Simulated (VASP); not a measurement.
OSZICAR of a VASP run on IrO2 (rutile):

File OSZICAR:
```
       N       E                     dE             d eps       ncg     rms          rms(c)
DAV:   1     0.539961906817E+03    0.53996E+03   -0.23769E+04  3000   0.194E+03
DAV:   2     0.156737423358E+02   -0.52429E+03   -0.51431E+03  3048   0.516E+02
DAV:   3    -0.533409138863E+02   -0.69015E+02   -0.67380E+02  4485   0.182E+02
DAV:   4    -0.564790803498E+02   -0.31382E+01   -0.30751E+01  3732   0.375E+01
DAV:   5    -0.565828636579E+02   -0.10378E+00   -0.10375E+00  4005   0.688E+00    0.543E+01
DAV:   6    -0.496537474263E+02    0.69291E+01   -0.48001E+01  4534   0.635E+01    0.236E+01
DAV:   7    -0.489970363718E+02    0.65671E+00   -0.59952E+00  4593   0.296E+01    0.157E+01
DAV:   8    -0.488270338404E+02    0.17000E+00   -0.55578E-01  4747   0.873E+00    0.774E-01
DAV:   9    -0.488241798224E+02    0.28540E-02   -0.32138E-02  3615   0.131E+00    0.393E-01
DAV:  10    -0.488228350293E+02    0.13448E-02   -0.53397E-03  4254   0.908E-01    0.128E-01
DAV:  11    -0.488227363698E+02    0.98660E-04   -0.97468E-04  4082   0.253E-01    0.411E-02
DAV:  12    -0.488227205086E+02    0.15861E-04   -0.69029E-05  4620   0.997E-02    0.122E-02
DAV:  13    -0.488227206278E+02   -0.11917E-06   -0.71384E-06  3453   0.198E-02
   1 F= -.46877480E+02 E0= -.46877635E+02  d E =-.468775E+02
       N       E                     dE             d eps       ncg     rms          rms(c)
DAV:   1    -0.491195396832E+02   -0.29682E+00   -0.15576E+01  3055   0.406E+01    0.865E+00
DAV:   2    -0.487361213197E+02    0.38342E+00   -0.96176E-01  3010   0.731E+00    0.454E+00
DAV:   3    -0.486747012683E+02    0.61420E-01   -0.31482E-01  4170   0.556E+00    0.122E+00
DAV:   4    -0.486732912778E+02    0.14100E-02   -0.84224E-03  3620   0.789E-01    0.563E-01
DAV:   5    -0.486729671767E+02    0.32410E-03   -0.70270E-04  3629   0.165E-01    0.302E-02
DAV:   6    -0.486729815431E+02   -0.14366E-04   -0.42603E-05  3989   0.550E-02    0.185E-02
DAV:   7    -0.486729837969E+02   -0.22538E-05   -0.70380E-06  3443   0.187E-02    0.744E-03
DAV:   8    -0.486729836737E+02    0.12324E-06   -0.10257E-06  1869   0.130E-02
   2 F= -.46817702E+02 E0= -.46817861E+02  d E =0.597772E-01
       N       E                     dE             d eps       ncg     rms          rms(c)
DAV:   1    -0.490216548451E+02   -0.34867E+00   -0.73894E+00  3230   0.277E+01    0.561E+00
DAV:   2    -0.488388269871E+02    0.18283E+00   -0.45199E-01  3005   0.498E+00    0.320E+00
DAV:   3    -0.488097928178E+02    0.29034E-01   -0.13991E-01  4205   0.372E+00    0.104E+00
DAV:   4    -0.488091989802E+02    0.59384E-03   -0.35957E-03  3647   0.549E-01    0.462E-01
DAV:   5    -0.488090437601E+02    0.15522E-03   -0.34634E-04  3841   0.138E-01    0.151E-02
DAV:   6    -0.488090490245E+02   -0.52644E-05   -0.15494E-05  4018   0.287E-02    0.106E-02
DAV:   7    -0.488090500180E+02   -0.99347E-06   -0.57389E-07  2052   0.686E-03
   3 F= -.46891888E+02 E0= -.46892045E+02  d E =-.144080E-01
       N       E                     dE             d eps       ncg     rms          rms(c)
DAV:   1    -0.488085084927E+02    0.54053E-03   -0.57127E-04  3184   0.245E-01    0.489E-02
DAV:   2    -0.488084941131E+02    0.14380E-04   -0.35994E-05  3094   0.445E-02    0.267E-02
DAV:   3    -0.488084918105E+02    0.23026E-05   -0.10828E-05  3570   0.331E-02    0.824E-03
DAV:   4    -0.488084917583E+02    0.52200E-07   -0.27999E-07  1621   0.507E-03
   4 F= -.46891888E+02 E0= -.46892045E+02  d E =-.144085E-01
       N       E                     dE             d eps       ncg     rms          rms(c)
DAV:   1    -0.488095462377E+02   -0.10544E-02   -0.25172E-01  3001   0.397E+00    0.441E-01
DAV:   2    -0.488077369087E+02    0.18093E-02   -0.84734E-03  4024   0.853E-01    0.274E-01
DAV:   3    -0.488068649118E+02    0.87200E-03   -0.16817E-03  3983   0.329E-01    0.931E-02
DAV:   4    -0.488068284875E+02    0.36424E-04   -0.22882E-04  3823   0.120E-01    0.330E-02
DAV:   5    -0.488068244630E+02    0.40244E-05   -0.14633E-05  4107   0.398E-02    0.582E-03
DAV:   6    -0.488068242451E+02    0.21791E-06   -0.93050E-07  1818   0.887E-03
   5 F= -.46892210E+02 E0= -.46892264E+02  d E =-.322171E-03
       N       E                     dE             d eps       ncg     rms          rms(c)
DAV:   1    -0.488084022709E+02   -0.15778E-02   -0.42304E-02  3004   0.163E+00    0.181E-01
DAV:   2    -0.488080973256E+02    0.30495E-03   -0.14179E-03  4023   0.350E-01    0.113E-01
DAV:   3    -0.488079505789E+02    0.14675E-03   -0.28431E-04  3991   0.135E-01    0.383E-02
DAV:   4    -0.488079443637E+02    0.62152E-05   -0.37987E-05  3896   0.495E-02    0.140E-02
DAV:   5    -0.488079436262E+02    0.73755E-06   -0.20003E-06  2071   0.168E-02
   6 F= -.46892511E+02 E0= -.46892607E+02  d E =-.622994E-03
       N       E                     dE             d eps       ncg     rms          rms(c)
DAV:   1    -0.488087466779E+02   -0.80231E-03   -0.67474E-02  3002   0.204E+00    0.109E-01
DAV:   2    -0.488087484218E+02   -0.17438E-05   -0.14449E-03  4087   0.348E-01    0.943E-02
DAV:   3    -0.488087162804E+02    0.32141E-04   -0.37112E-05  3968   0.507E-02    0.513E-02
DAV:   4    -0.488087045578E+02    0.11723E-04   -0.17381E-05  3820   0.323E-02    0.876E-03
DAV:   5    -0.488087045267E+02    0.31152E-07   -0.10468E-06  1580   0.108E-02
   7 F= -.46892735E+02 E0= -.46892837E+02  d E =-.223314E-03
```

Task: Which electronic solver shows in the log?

Result: It is blocked Davidson (ALGO = Normal, or the opening steps of other solvers). The INCAR had ALGO = Normal.

Task: Can the final energy be trusted as converged?

Result: Self-consistency was reached. It stopped with EDIFF = 1E-6, NELM = 100, NSW = 40 and EDIFFG = -0.02 after 7 ionic steps (LDA (Ceperley-Alder, Perdew-Zunger), plane waves, VASP's LDA PAW potentials (set 64)).

The compound is IrO2 in the rutile structure. This run relaxes it under an external pressure of 5 GPa. Symmetry was kept, so distortions that lower it aren't found.
